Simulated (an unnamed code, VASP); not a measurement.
# Zn2Pd (Zn-Pd-Zn stack, (111) layers): VASP beside the unnamed code, part 2 of 2

Wanted: the spread between two codes on one cell, functional and k mesh. The cell is taken from a series of runs on this material, whose earlier steps may have relaxed, scaled, displaced or heated it; both programs get it as it stands.

VASP 6.6.1 and the unnamed code.

So far: The starting structure; the unnamed code: zone-centre phonons, LDA.

### 3. VASP: zone-centre phonons, LDA

Level of this step: LDA; plane waves and PAW (Zn, Pd) (VASP).

The same cell, functional (in two slightly different forms), mesh and smearing now go to VASP, with its own data sets.

Lines of VASP's logs that name or quote its potential files are left out.

Input file INCAR:

```
SYSTEM = Zn2Pd
PREC = Accurate
ENCUT = 500
EDIFF = 1E-08
NELM = 120
ISMEAR = -1
SIGMA = 0.1
LREAL = .FALSE.
ALGO = Normal
GGA = PW92
NBANDS = 23
LASPH = .TRUE.
LORBIT = 11
LWAVE = .FALSE.
LCHARG = .FALSE.
ISIF = 2
IBRION = 8
GGA_COMPAT = .FALSE.
NELMDL = -8
KPAR = 2
```

Input file POSCAR:

```
Zn2Pd
1.0
    2.6554700380     -0.0000027869      0.0000000000
   -1.3277326054      2.2997059053      0.0000000000
    0.0000000000      0.0000000000     32.7835731424
Zn Pd
2 1
Direct
    1.0000000000      0.0000000000      0.1711212434
    0.6666666666      0.3333333334      0.3014260880
    0.3333333333      0.6666666667      0.2362736657
```

Input file KPOINTS:

```
Automatic mesh
0
Gamma
18 18 1
0 0 0
```

Potentials, in the order of the species: Zn and Pd (LDA family, release 64).

The run is started by

```sh
mpirun -np 2 vasp_std
```

Numbers of over 12 decimals in the logs are rounded to 6 here.

The program printed:

```text
[banner, memory and clock lines left out]
running    2 mpi-ranks, on    1 nodes
 distrk:  each k-point on    1 cores,    2 groups
 distr:  one band on    1 cores,    1 groups

 POSCAR found type information on POSCAR ZnPd
 POSCAR found :  2 types and       3 ions
|                                                                             |
|               ----> ADVICE to this user running VASP <----                  |
|                                                                             |
|     You enforced a specific xc type in the INCAR file but a different       |
|     [... a line on the potential file left out ...]
|     I HOPE YOU KNOW WHAT YOU ARE DOING!                                     |
|                                                                             |

 LDA part: xc-table for (Slater(with rela. corr.)+PW92), standard interpolation
 POSCAR, INCAR and KPOINTS ok, starting setup
 FFT: planning ... GRIDC
 FFT: planning ... GRID_SOFT
 FFT: planning ... GRID
 WAVECAR not read
 entering main loop
       N       E                     dE             d eps       ncg     rms          rms(c)
DAV:   1     0.203230837995E+03    0.20323E+03   -0.14799E+04  1734   0.130E+03
DAV:   2     0.117309429591E+01   -0.20206E+03   -0.19446E+03  1982   0.301E+02
DAV:   3    -0.108684121577E+02   -0.12042E+02   -0.11884E+02  1934   0.950E+01
DAV:   4    -0.110092195688E+02   -0.14081E+00   -0.14071E+00  2168   0.997E+00
DAV:   5    -0.110126043927E+02   -0.33848E-02   -0.33848E-02  2443   0.115E+00
DAV:   6    -0.110126754726E+02   -0.71080E-04   -0.71080E-04  2311   0.155E-01
DAV:   7    -0.110126777580E+02   -0.22854E-05   -0.22852E-05  2508   0.210E-02
DAV:   8    -0.110126778599E+02   -0.10195E-06   -0.10196E-06  2243   0.285E-03    0.107E+01
DAV:   9    -0.104031047010E+02    0.60957E+00   -0.26315E+00  2048   0.440E+01    0.653E+00
DAV:  10    -0.106005478768E+02   -0.19744E+00   -0.26809E+00  1986   0.217E+01    0.490E+00
DAV:  11    -0.102545910928E+02    0.34596E+00   -0.80773E-01  2366   0.151E+01    0.925E-01
DAV:  12    -0.102515386909E+02    0.30524E-02   -0.15618E-01  1925   0.317E+00    0.494E-01
DAV:  13    -0.102501977789E+02    0.13409E-02   -0.26653E-02  2109   0.234E+00    0.258E-01
DAV:  14    -0.102491270706E+02    0.10707E-02   -0.53286E-03  2286   0.111E+00    0.905E-02
[...]
DAV:  20    -0.102494535628E+02   -0.27431E-04   -0.23512E-06  1942   0.467E-03    0.256E-03
DAV:  21    -0.102494683406E+02   -0.14778E-04   -0.73303E-07  1711   0.334E-03    0.159E-03
DAV:  22    -0.102494738983E+02   -0.55578E-05   -0.19528E-07  1684   0.233E-03    0.849E-04
DAV:  23    -0.102494760944E+02   -0.21961E-05   -0.11258E-07  1553   0.148E-03    0.724E-04
DAV:  24    -0.102494765672E+02   -0.47280E-06   -0.48135E-08  1414   0.122E-03    0.325E-04
DAV:  25    -0.102494766842E+02   -0.11698E-06   -0.19866E-09  1348   0.530E-04    0.241E-04
DAV:  26    -0.102494769174E+02   -0.23324E-06   -0.14628E-08  1291   0.768E-04    0.165E-04
DAV:  27    -0.102494769271E+02   -0.96934E-08   -0.12172E-09  1348   0.272E-04
   1 F= -.10249477E+02 E0= -.10222257E+02  d E =-.544395E-01
 Linear response reoptimize wavefunctions to high precision
DAV:   1    -0.102494769684E+02   -0.41304E-07   -0.28746E-09  1348   0.209E-04
DAV:   2    -0.102494769684E+02    0.29104E-10   -0.48302E-11  1313   0.737E-05
 Linear response DOF=           4
 Linear response progress:
  Degree of freedom:   1/  4
       N       E                     dE             d eps       ncg     rms          rms(c)
RMM:   1    -0.201396742221E+00   -0.20140E+00    0.29505E-03 11256   0.180E+00
RMM:   2    -0.201574762020E+00   -0.17802E-03   -0.63073E-04 11369   0.193E-01    0.465E-02
RMM:   3    -0.201235798349E+00    0.33896E-03   -0.39222E-05 11787   0.391E-02    0.265E-02
RMM:   4    -0.200870163210E+00    0.36564E-03   -0.41004E-05 12564   0.380E-02    0.270E-03
RMM:   5    -0.200881693718E+00   -0.11531E-04   -0.10980E-06 12532   0.555E-03    0.968E-04
RMM:   6    -0.200877781824E+00    0.39119E-05   -0.10189E-07 13197   0.146E-03    0.183E-04
RMM:   7    -0.200877449544E+00    0.33228E-06   -0.19009E-08 13347   0.531E-04    0.159E-04
RMM:   8    -0.200877224986E+00    0.22456E-06   -0.39895E-09 12599   0.272E-04    0.583E-05
RMM:   9    -0.200876914604E+00    0.31038E-06   -0.13605E-09 13650   0.121E-04    0.286E-05
RMM:  10    -0.200876836121E+00    0.78483E-07   -0.65815E-10 12415   0.732E-05    0.200E-05
RMM:  11    -0.200876795188E+00    0.40933E-07   -0.63305E-10 13532   0.487E-05    0.531E-06
RMM:  12    -0.200876807173E+00   -0.11985E-07   -0.57323E-10 13639   0.298E-05    0.269E-06
RMM:  13    -0.200876812723E+00   -0.55492E-08   -0.15818E-09 13132   0.243E-05    0.108E-06
 first order change of Fermi-energy   0.37295E-05
 force on displaced ion       1 direction 1 :  -0.768  -0.000   0.000
 Linear response progress:
  Degree of freedom:   2/  4
       N       E                     dE             d eps       ncg     rms          rms(c)
RMM:   1    -0.238117888058E+00   -0.23812E+00    0.87368E-03  2523   0.206E+00
RMM:   2    -0.237861327090E+00    0.25656E-03   -0.13114E-03  2464   0.288E-01    0.131E-01
RMM:   3    -0.237802896446E+00    0.58431E-04   -0.14704E-04  2604   0.717E-02    0.784E-02
RMM:   4    -0.237748507011E+00    0.54389E-04   -0.16051E-04  2593   0.851E-02    0.657E-02
RMM:   5    -0.237705730005E+00    0.42777E-04   -0.81279E-05  2598   0.574E-02    0.475E-03
RMM:   6    -0.237708923637E+00   -0.31936E-05   -0.65522E-06  2872   0.140E-02    0.246E-03
RMM:   7    -0.237710326546E+00   -0.14029E-05   -0.22074E-07  2867   0.449E-03    0.126E-03
RMM:   8    -0.237712836336E+00   -0.25098E-05   -0.35365E-07  2997   0.236E-03    0.583E-04
RMM:   9    -0.237713200197E+00   -0.36386E-06   -0.24594E-08  3109   0.107E-03    0.204E-04
RMM:  10    -0.237713467666E+00   -0.26747E-06   -0.34569E-08  2907   0.442E-04    0.964E-05
RMM:  11    -0.237713457657E+00    0.10009E-07    0.17533E-08  2954   0.219E-04    0.608E-05
RMM:  12    -0.237713613142E+00   -0.15548E-06    0.13048E-08  2752   0.152E-04    0.369E-05
RMM:  13    -0.237714010445E+00   -0.39730E-06    0.12668E-09  3034   0.922E-05    0.273E-05
RMM:  14    -0.237714225643E+00   -0.21520E-06    0.61535E-10  2876   0.732E-05    0.139E-05
RMM:  15    -0.237714321669E+00   -0.96026E-07    0.13626E-09  2937   0.562E-05    0.772E-06
RMM:  16    -0.237714313785E+00    0.78832E-08    0.11465E-09  3073   0.421E-05    0.733E-06
 first order change of Fermi-energy   0.14007E+00
 force on displaced ion       1 direction 3 :  -0.000   0.000  -4.200
 Linear response progress:
  Degree of freedom:   3/  4
       N       E                     dE             d eps       ncg     rms          rms(c)
RMM:   1    -0.239374479523E+00   -0.23937E+00   -0.25306E-01  7585   0.239E+00
RMM:   2    -0.237674717548E+00    0.16998E-02   -0.19424E-02  6609   0.693E-01    0.811E-02
RMM:   3    -0.237538251469E+00    0.13647E-03   -0.87479E-04  6542   0.184E-01    0.500E-02
RMM:   4    -0.237294590069E+00    0.24366E-03   -0.40243E-04  6623   0.989E-02    0.106E-02
RMM:   5    -0.237293674426E+00    0.91564E-06   -0.20752E-05  6742   0.287E-02    0.641E-03
RMM:   6    -0.237264660494E+00    0.29014E-04   -0.32318E-06  6663   0.101E-02    0.269E-03
RMM:   7    -0.237252964543E+00    0.11696E-04   -0.69194E-07  6382   0.480E-03    0.141E-03
RMM:   8    -0.237250500775E+00    0.24638E-05   -0.14383E-07  6425   0.204E-03    0.264E-04
RMM:   9    -0.237250815234E+00   -0.31446E-06   -0.26593E-08  7383   0.699E-04    0.121E-04
RMM:  10    -0.237250684928E+00    0.13031E-06    0.13975E-09  7321   0.271E-04    0.519E-05
RMM:  11    -0.237250516630E+00    0.16830E-06    0.52844E-09  7350   0.133E-04    0.225E-05
RMM:  12    -0.237250468717E+00    0.47913E-07    0.13546E-08  7174   0.738E-05    0.798E-06
RMM:  13    -0.237250472796E+00   -0.40793E-08   -0.29390E-10  7541   0.478E-05    0.512E-06
 first order change of Fermi-energy   0.15541E-03
 force on displaced ion       3 direction 1 :  -1.620   0.000   0.000
 Linear response progress:
  Degree of freedom:   4/  4
       N       E                     dE             d eps       ncg     rms          rms(c)
RMM:   1    -0.323706117883E+00   -0.32371E+00   -0.28529E-01  4209   0.285E+00
RMM:   2    -0.317253085948E+00    0.64530E-02   -0.55424E-02  2470   0.131E+00    0.180E-01
RMM:   3    -0.314705106840E+00    0.25480E-02   -0.22356E-03  2695   0.392E-01    0.804E-02
RMM:   4    -0.315067512898E+00   -0.36241E-03   -0.15073E-03  2510   0.175E-01    0.605E-02
RMM:   5    -0.315073310971E+00   -0.57981E-05   -0.15983E-04  2806   0.731E-02    0.744E-03
RMM:   6    -0.315090624905E+00   -0.17314E-04   -0.48547E-05  2933   0.258E-02    0.563E-03
RMM:   7    -0.315075346056E+00    0.15279E-04   -0.16806E-05  2821   0.998E-03    0.232E-03
RMM:   8    -0.315054558017E+00    0.20788E-04   -0.53011E-06  2669   0.511E-03    0.769E-04
RMM:   9    -0.315054891345E+00   -0.33333E-06   -0.47653E-06  2974   0.163E-03    0.268E-04
RMM:  10    -0.315054869220E+00    0.22125E-07   -0.21323E-06  2938   0.634E-04    0.155E-04
RMM:  11    -0.315054198403E+00    0.67082E-06   -0.91338E-07  2911   0.402E-04    0.953E-05
RMM:  12    -0.315053244072E+00    0.95433E-06   -0.31423E-07  2752   0.215E-04    0.219E-05
RMM:  13    -0.315053158347E+00    0.85726E-07   -0.17182E-07  2918   0.103E-04    0.208E-05
RMM:  14    -0.315053353507E+00   -0.19516E-06   -0.94422E-08  2911   0.765E-05    0.813E-06
RMM:  15    -0.315053341856E+00    0.11651E-07   -0.43621E-08  2803   0.565E-05    0.488E-06
RMM:  16    -0.315053314973E+00    0.26883E-07   -0.32915E-08  2986   0.442E-05    0.239E-06
RMM:  17    -0.315053301937E+00    0.13036E-07   -0.69636E-09  2708   0.418E-05    0.184E-06
RMM:  18    -0.315053303949E+00   -0.20116E-08    0.25254E-10  2795   0.404E-05    0.713E-07
 first order change of Fermi-energy  -0.95817E-03
 force on displaced ion       3 direction 3 :  -0.000  -0.000  -7.831
 Linear response finished
```

Parts of OUTCAR (step 3):

```text
ion  position               nearest neighbor table
   1  0.000  0.000  0.171-   3 2.63   3 2.63   3 2.63
   2  0.667  0.333  0.301-   3 2.63   3 2.63   3 2.63
   3  0.333  0.667  0.236-   1 2.63   2 2.63   1 2.63   2 2.63   1 2.63   2 2.63

  LATTYP: Found a hexagonal cell.
 ALAT       =     2.6554700380
 C/A-ratio  =    12.3456761602

 Subroutine GETGRP returns: Found 12 space group operations
 (whereof  6 operations were pure point group operations)

The static configuration has the point symmetry C_3v.
 The point group associated with its full space group is D_3d.

 Found     37 irreducible k-points:

   k-points           NKPTS =     37   k-points in BZ     NKDIM =     37   number of bands    NBANDS=     23

   dimension x,y,z NGX =    20 NGY =   20 NGZ =  240
   dimension x,y,z NGXF=    40 NGYF=   40 NGZF=  480

   ENCUT  =  500.0 eV  36.75 Ry    6.06 a.u.   4.84  4.84 59.77*2*pi/ulx,y,z

   NELECT =      34.0000    total number of electrons

 k-points in reciprocal lattice and weights: Automatic mesh
   0.00000000  0.00000000  0.00000000       0.003
   0.05555556 -0.00000000  0.00000000       0.019
   0.11111111 -0.00000000  0.00000000       0.019
   0.16666667 -0.00000000  0.00000000       0.019
   0.22222222 -0.00000000  0.00000000       0.019
   0.27777778 -0.00000000  0.00000000       0.019
   0.33333333 -0.00000000  0.00000000       0.019
   0.38888889 -0.00000000  0.00000000       0.019
   0.44444444 -0.00000000  0.00000000       0.019
[...]
0.33333333  0.27777778  0.00000000       0.037
   0.33333333  0.33333333  0.00000000       0.006

 average (electrostatic) potential at core
       1 -43.1599       2 -43.1598       3 -83.4587

  Total        0.2493123      0.2493123      0.0270616      0.0000000      0.0000000     -0.0000000
  in kB        1.9951910      1.9951910      0.2165682      0.0000000      0.0000000     -0.0000000
  external PRESSURE =       1.4023168 kB  Pullay stress =       0.0000000 kB

  energy-cutoff  :      500.00
  volume of cell :      200.20
      direct lattice vectors                 reciprocal lattice vectors
     2.655470038 -0.000002787  0.000000000     0.376581393  0.217418842  0.000000000
    -1.327732605  2.299705905  0.000000000     0.000000456  0.434838474  0.000000000
     0.000000000  0.000000000 32.783573142     0.000000000  0.000000000  0.030503081

 POSITION                                       TOTAL-FORCE (eV/Angst)
 -----------------------------------------------------------------------------------
      0.00000      0.00000      5.60997         0.000000     -0.000000     -0.006483
      1.32774      0.76657      9.88182         0.000000      0.000000      0.006483
      0.00000      1.53314      7.74590        -0.000000      0.000000      0.000000
 -----------------------------------------------------------------------------------
    total drift:                                0.000000     -0.000000      0.000289

 Eigenvectors and eigenvalues of the dynamical matrix
 ----------------------------------------------------

   1 f  =    5.701623 THz    35.824352 2PiTHz  190.185662 cm-1    23.580006 meV
             X         Y         Z           dx          dy          dz
      0.000000  0.000000  5.609966    -0.000000    0.000000    0.472647
      1.327736  0.766567  9.881824    -0.000000    0.000000    0.472647
      0.000002  1.533136  7.745895     0.000000   -0.000000   -0.743781

   2 f  =    4.107056 THz    25.805392 2PiTHz  136.996633 cm-1    16.985410 meV
             X         Y         Z           dx          dy          dz
      0.000000  0.000000  5.609966     0.000000    0.000000   -0.707107
      1.327736  0.766567  9.881824    -0.000000   -0.000000    0.707107
      0.000002  1.533136  7.745895    -0.000000    0.000000    0.000000

   3 f  =    2.556855 THz    16.065196 2PiTHz   85.287512 cm-1    10.574299 meV
             X         Y         Z           dx          dy          dz
      0.000000  0.000000  5.609966     0.406332    0.224425    0.000000
      1.327736  0.766567  9.881824     0.406332    0.224425   -0.000000
      0.000002  1.533136  7.745895    -0.660333   -0.364715    0.000000

   4 f  =    2.556855 THz    16.065196 2PiTHz   85.287512 cm-1    10.574299 meV
             X         Y         Z           dx          dy          dz
      0.000000  0.000000  5.609966     0.224425   -0.406332   -0.000000
      1.327736  0.766567  9.881824     0.224425   -0.406332   -0.000000
      0.000002  1.533136  7.745895    -0.364715    0.660333   -0.000000

   5 f  =    1.710546 THz    10.747679 2PiTHz   57.057682 cm-1     7.074248 meV
             X         Y         Z           dx          dy          dz
      0.000000  0.000000  5.609966     0.618968    0.341875   -0.000000
      1.327736  0.766567  9.881824    -0.618968   -0.341875    0.000000
      0.000002  1.533136  7.745895    -0.000000   -0.000000    0.000000

   6 f  =    1.710546 THz    10.747679 2PiTHz   57.057682 cm-1     7.074248 meV
             X         Y         Z           dx          dy          dz
      0.000000  0.000000  5.609966    -0.341875    0.618968   -0.000000
      1.327736  0.766567  9.881824     0.341875   -0.618968    0.000000
      0.000002  1.533136  7.745895     0.000000   -0.000000   -0.000000

   7 f/i=    0.010669 THz     0.067034 2PiTHz    0.355874 cm-1     0.044123 meV
             X         Y         Z           dx          dy          dz
      0.000000  0.000000  5.609966    -0.000000    0.000000   -0.525933
      1.327736  0.766567  9.881824    -0.000000    0.000000   -0.525933
      0.000002  1.533136  7.745895    -0.000000    0.000000   -0.668424

   8 f/i=    0.045613 THz     0.286595 2PiTHz    1.521489 cm-1     0.188640 meV
             X         Y         Z           dx          dy          dz
      0.000000  0.000000  5.609966     0.258071   -0.466827   -0.000000
      1.327736  0.766567  9.881824     0.258071   -0.466827   -0.000000
      0.000002  1.533136  7.745895     0.317605   -0.574518   -0.000000

   9 f/i=    0.045613 THz     0.286595 2PiTHz    1.521489 cm-1     0.188640 meV
             X         Y         Z           dx          dy          dz
      0.000000  0.000000  5.609966    -0.466827   -0.258071   -0.000000
      1.327736  0.766567  9.881824    -0.466827   -0.258071   -0.000000
      0.000002  1.533136  7.745895    -0.574518   -0.317605   -0.000000

 ELASTIC MODULI CONTR FROM IONIC RELAXATION (kBar)
 Direction    XX          YY          ZZ          XY          YZ          ZX
 --------------------------------------------------------------------------------
 XX        -155.9883   -125.7400   -223.0509     -0.0000     32.9998      0.0001
 YY        -125.7400   -155.9883   -223.0509     -0.0000    -32.9998     -0.0001
 ZZ        -223.0509   -223.0509   -353.1893     -0.0000     -0.0000      0.0000
 XY          -0.0000     -0.0000     -0.0000    -15.1241     -0.0001     36.5134
 YZ          32.9998    -32.9998     -0.0000     -0.0001    -72.0033     -0.0000
 ZX           0.0001     -0.0001      0.0000     36.5134     -0.0000    -88.1525
 --------------------------------------------------------------------------------
```

### 4. Differences

Known differences besides the potentials themselves: the unnamed code cuts the interaction across the vacuum, VASP repeats the sheet without a dipole correction; the data sets hold 42 valence electrons in the unnamed code (on its default PAW (the set named soft_2) files) and 34 in VASP; the cutoff is 420 eV in the unnamed code and 500 eV in VASP; VASP's log shows a relativistic correction to its local exchange, the unnamed code's none. Total energies have different zeros and are not compared.

The two programs side by side:

```csv
quantity,unnamed code,VASP,difference
optical mode 1 to 2 (cm⁻¹),62.2,57.1,+9.05 %
optical mode 3 to 4 (cm⁻¹),85.8,85.3,+0.62 %
optical mode 5 (cm⁻¹),136.9,137.0,-0.09 %
optical mode 6 (cm⁻¹),188.0,190.2,-1.17 %
```

Modes are paired by rising frequency, not by their patterns, so a pair may set unlike modes beside each other; they are those without the splitting of longitudinal modes. Where the cell holds vacuum, a pressure given here is an average over it and none of the material.

### 5. Results

* r.m.s. difference of the optical zone-centre modes, each program's sorted by frequency (zone-centre phonons, LDA): 3.1 cm⁻¹
* difference in optical mode 1 to 2 (zone-centre phonons, LDA): +9.0 %

**Reading.** The r.m.s. difference of the optical zone-centre modes, each program's sorted by frequency is 3.1 cm⁻¹ (zone-centre phonons, LDA). The data sets hold unlike numbers of valence electrons (42 in the unnamed code and 34 in VASP), so part of the differences may come from the potentials. Among the rows given in per cent, the largest difference of the zone-centre phonons, LDA pair is in optical mode 1 to 2, +9.0 %. How closely two codes agree says nothing of how well the functional describes the real material.

[Lines on the potential files, build, host, timing and source positions are cut from VASP's logs without a mark.]

[Logs are printed without paths, hosts, clocks, repeated set-up lines and the standing remarks that a program may print on its own settings, such as how far it seeks lower states.]

[Hosts, paths, dates, database ids (printed as entryN), source tags and the programs' standing remarks are cut or masked in the printed files.]

[VASP runs that did not converge can be left out without a line of their own.]
